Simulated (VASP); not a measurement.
Level of theory: LDA (Ceperley-Alder, Perdew-Zunger), VASP's LDA PAW potentials (set 64) (plane waves; VASP).

VASP input:

**POSCAR**
```
SnPbSe2
1
    2.1085794566     1.2173893822     6.8901706165
   -2.1085794566     1.2173893822     6.8901706165
    0.0000000000    -2.4347778089     6.8901706204
Sn Pb Se
1 1 2
Direct
  0.5000000000   0.5000000000   0.5000000000
  1.0000000000   1.0000000000   1.0000000000
  0.7525965867   0.7525965867   0.7525965867
  0.2474034133   0.2474034133   0.2474034133
```

### KPOINTS
```
k-points along high-symmetry lines
12
Line-mode
Reciprocal
  0.000000   0.000000   0.000000 ! GAMMA
  0.500000   0.500000   0.500000 ! T

  0.500000   0.500000   0.500000 ! T
  0.812494   0.187506   0.500000 ! H_2

  0.500000  -0.187506   0.187506 ! H_0
  0.500000   0.000000   0.000000 ! L

  0.500000   0.000000   0.000000 ! L
  0.000000   0.000000   0.000000 ! GAMMA

  0.000000   0.000000   0.000000 ! GAMMA
  0.343753  -0.343753   0.000000 ! S_0

  0.656247   0.000000   0.343753 ! S_2
  0.500000   0.000000   0.500000 ! F

  0.500000   0.000000   0.500000 ! F
  0.000000   0.000000   0.000000 ! GAMMA
```

### INCAR
```
SYSTEM = SnPbSe2
PREC = Accurate
ENCUT = 400
EDIFF = 1E-7
NELM = 100
ALGO = Normal
LREAL = .FALSE.
LASPH = .TRUE.
ISMEAR = 0
SIGMA = 0.05
LMAXMIX = 4
LWAVE = .FALSE.
LCHARG = .FALSE.
LORBIT = 11
ICHARG = 11
```

POTCAR, in this order: Sn_d Pb_d Se (LDA.64 set). Program: vasp_std. Read from the step before: CHGCAR.

Output

**OSZICAR**
```
       N       E                     dE             d eps       ncg     rms          rms(c)
DAV:   1     0.351961111072E+03    0.35196E+03   -0.16707E+04  4032   0.165E+03
DAV:   2     0.242456142769E+02   -0.32772E+03   -0.32407E+03  4240   0.444E+02
DAV:   3    -0.152699981052E+02   -0.39516E+02   -0.38714E+02  5184   0.158E+02
DAV:   4    -0.166834436044E+02   -0.14134E+01   -0.14124E+01  4448   0.346E+01
DAV:   5    -0.167417211265E+02   -0.58278E-01   -0.58267E-01  6336   0.662E+00
DAV:   6    -0.167426471012E+02   -0.92597E-03   -0.92594E-03  5000   0.710E-01
DAV:   7    -0.167426731957E+02   -0.26094E-04   -0.26094E-04  6336   0.124E-01
DAV:   8    -0.167426736559E+02   -0.46020E-06   -0.45987E-06  5312   0.161E-02
DAV:   9    -0.167426736677E+02   -0.11797E-07   -0.11712E-07  4224   0.283E-03
   1 F= -.16742674E+02 E0= -.16742294E+02  d E =-.760182E-03
```

File OUTCAR:
```
 val. band max:        5.8768435875   @ k =   0.0455   0.0000   0.0000

 cond. band min:       5.9427855405   @ k =   0.0455   0.0000   0.0000



 k-point     1 :       0.0000    0.0000    0.0000
  band No.  band energies     occupation
      1     -15.6272      2.00000
      2     -15.6272      2.00000
      3     -15.6173      2.00000
      4     -15.6106      2.00000
      5     -15.6106      2.00000
      6     -11.1548      2.00000
      7     -11.1548      2.00000
      8     -11.1284      2.00000
      9     -11.1116      2.00000
     10     -11.1116      2.00000
     11      -8.3476      2.00000
     12      -7.2129      2.00000
     13      -3.0853      2.00000
     14       0.2577      2.00000
     15       3.5897      2.00000
     16       3.5897      2.00000
     17       3.5909      2.00000
     18       3.9517      2.00000
     19       3.9517      2.00000
     20       5.7589      1.99998
     21       6.1894      0.00000
     22       7.1309      0.00000
     23       7.1309      0.00000
     24      10.3868      0.00000

 k-point     2 :       0.0455    0.0455    0.0455
  band No.  band energies     occupation
      1     -15.6272      2.00000
      2     -15.6272      2.00000
      3     -15.6173      2.00000
      4     -15.6106      2.00000
      5     -15.6106      2.00000
      6     -11.1548      2.00000
      7     -11.1548      2.00000
      8     -11.1284      2.00000
      9     -11.1116      2.00000
     10     -11.1116      2.00000
     11      -8.3434      2.00000
     12      -7.2214      2.00000
     13      -3.0710      2.00000
     14       0.2372      2.00000
     15       3.5908      2.00000
     16       3.5908      2.00000
     17       3.6081      2.00000
     18       3.9487      2.00000
     19       3.9487      2.00000
     20       5.7312      2.00000
     21       6.2234      0.00000
     22       7.1432      0.00000
     23       7.1432      0.00000
     24      10.3401      0.00000

...
```

The density is held fixed in this step, so its total energy and stress have no physical meaning. The band edges printed are the extremes among the sampled points of the path only. Near Γ the bands shift by more than the small gap between these edges from one point to the next, so the true gap may be smaller or closed. Unless said otherwise, spin-orbit coupling is left out, though it shifts the bands of the heavy elements here.

The structure comes from a computed database's SnPbSe2 entry (R-3m); how it stands against other phases isn't given here. It was relaxed first, which changed the volume by -7 %.
